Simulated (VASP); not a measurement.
VASP 6.6.1 run: CaTlCl3

INCAR

```
ISPIN = 2
LWAVE = .FALSE.
ENCUT = 520
LCHARG = .FALSE.
NSW = 0
NBANDS = 30
ISIF = 2
ISMEAR = -1
NELM = 120
LASPH = .TRUE.
GGA = PE
IBRION = -1
LREAL = .FALSE.
SIGMA = 0.02
EDIFF = 1E-7
MAGMOM = 3 -3 3 3 3
PREC = Accurate
```

KPOINTS

```
KPOINTS created by Atomic Simulation Environment
0
Gamma
6 6 6
0 0 0
```

POSCAR

```
Tl Ca Cl
 1.0000000000000000
     5.1750413321000002    0.0000000000000000    0.0000000000000000
     0.0000000000000000    5.1750413321000002    0.0000000000000000
     0.0000000000000000    0.0000000000000000    5.1750413321000002
 Tl  Ca  Cl
   1   1   3
Cartesian
  0.0000000000000000  0.0000000000000000  0.0000000000000000
  2.5875206660500001  2.5875206660500001  2.5875206660500001
  2.5875206660500001  2.5875206660500001  0.0000000000000000
  2.5875206660500001  0.0000000000000000  2.5875206660500001
  0.0000000000000000  2.5875206660500001  2.5875206660500001
```

The recommended PBE PAW datasets give the neutral cell 44 valence electrons.

Command

```
mpirun -np 1 vasp_std
```

Question: Predict the outcome of this run.

Answer: It converged. Results: pressure 4.2 GPa; magnetic moment of the cell 0.00 μB.

OSZICAR

```
N       E                     dE             d eps       ncg     rms          rms(c)
DAV:   1     0.351408860005E+03    0.35141E+03   -0.21029E+04  2400   0.131E+03
DAV:   2     0.137298812599E+02   -0.33768E+03   -0.32816E+03  3028   0.320E+02
DAV:   3    -0.104405562326E+02   -0.24170E+02   -0.24015E+02  3402   0.784E+01
DAV:   4    -0.113354910774E+02   -0.89493E+00   -0.89302E+00  3820   0.123E+01
DAV:   5    -0.113591217703E+02   -0.23631E-01   -0.23629E-01  3416   0.151E+00    0.248E+01
DAV:   6    -0.181501786274E+02   -0.67911E+01   -0.75108E+00  2918   0.150E+01    0.734E+00
DAV:   7    -0.186571924568E+02   -0.50701E+00   -0.13919E+00  2814   0.664E+00    0.303E+00
DAV:   8    -0.185837775089E+02    0.73415E-01   -0.27302E-01  2774   0.248E+00    0.184E+00
DAV:   9    -0.185762270861E+02    0.75504E-02   -0.67528E-02  2904   0.123E+00    0.662E-01
DAV:  10    -0.185761056116E+02    0.12147E-03   -0.12868E-02  3024   0.612E-01    0.187E-01
DAV:  11    -0.185768854669E+02   -0.77986E-03   -0.17953E-03  3298   0.254E-01    0.124E-01
DAV:  12    -0.185770997382E+02   -0.21427E-03   -0.19562E-04  3090   0.850E-02    0.820E-02
DAV:  13    -0.185772354429E+02   -0.13570E-03   -0.15040E-04  2568   0.682E-02    0.241E-02
DAV:  14    -0.185772571230E+02   -0.21680E-04   -0.31566E-05  2936   0.296E-02    0.558E-03
DAV:  15    -0.185772588140E+02   -0.16910E-05   -0.40342E-06  3072   0.127E-02    0.254E-03
DAV:  16    -0.185772594842E+02   -0.67023E-06   -0.89919E-07  3218   0.539E-03    0.114E-03
DAV:  17    -0.185772595750E+02   -0.90829E-07   -0.96706E-08  2324   0.197E-03
   1 F= -.18577260E+02 E0= -.18577260E+02  d E =-.445685E-12  mag=    -0.0000
```

Standard output (part)

```
POSCAR found type information on POSCAR TlCaCl
 POSCAR found :  3 types and       5 ions
 LDA part: xc-table for (Slater+PW92), standard interpolation
 POSCAR, INCAR and KPOINTS ok, starting setup
 WAVECAR not read
 entering main loop
```

On sound settings PBE gives a gap of 4.08 eV on its mesh and a pressure of 4.2 GPa for the intended cell.

The VASP run behind this (5 atoms in its input) needed 3.1 min of wall time on one MPI rank of Intel Xeon Platinum 8488C. The host was shared, so the time is rough.
